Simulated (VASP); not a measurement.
Consider the following.

```xyz
3
Lattice="2.2672 -3.9268 0.0000 2.2672 3.9268 0.0000 0.0000 0.0000 5.9566" Properties=species:S:1:pos:R:3 pbc="T T T"
Te     2.8709    -2.8811     3.9711
Te     3.3268     0.0000     0.0000
Te     2.8709     2.8811     1.9855
```

Level of theory: PBE GGA, VASP's PBE PAW potentials (set 64) (plane waves; VASP 6.6.1). Run with 480 eV cut-off, 6×6×4 Γ-centred mesh, Gaussian smearing of 0.050 eV, potentials Te.

Energy and stress use the plane-wave basis of the starting cell.

Question: The ions, cell shape and volume at an external pressure of 10.0 GPa are relaxed. Give the cell that the relaxation ends in.

Answer: 
```xyz
3
Lattice="1.9863 -3.4403 0.0000 1.9863 3.4403 0.0000 0.0000 0.0000 6.0973" Properties=species:S:1:pos:R:3 pbc="T T T"
Te     2.5939    -2.3878     4.0649
Te     2.7571     0.0000     0.0000
Te     2.5939     2.3878     2.0324
```
Space group P3_121 (152), at a tolerance of 0.03 Å.

Question: How do energy and volume change from the first to the last step?

Answer: The energy (σ→0) changes by +178.3 meV/atom and the volume by -21.4 %, in 17 ionic steps.

The compound is Te in the trig structure. This run relaxes it under an external pressure of 10 GPa, where real tellurium has already changed to other high-pressure phases, so the cell is that of the trigonal phase held beyond its stable range. Symmetry was kept, so distortions that lower it aren't found. The k-mesh is coarse (spacing up to 0.30 per Å, 2π included), so the numbers may not be converged in it.
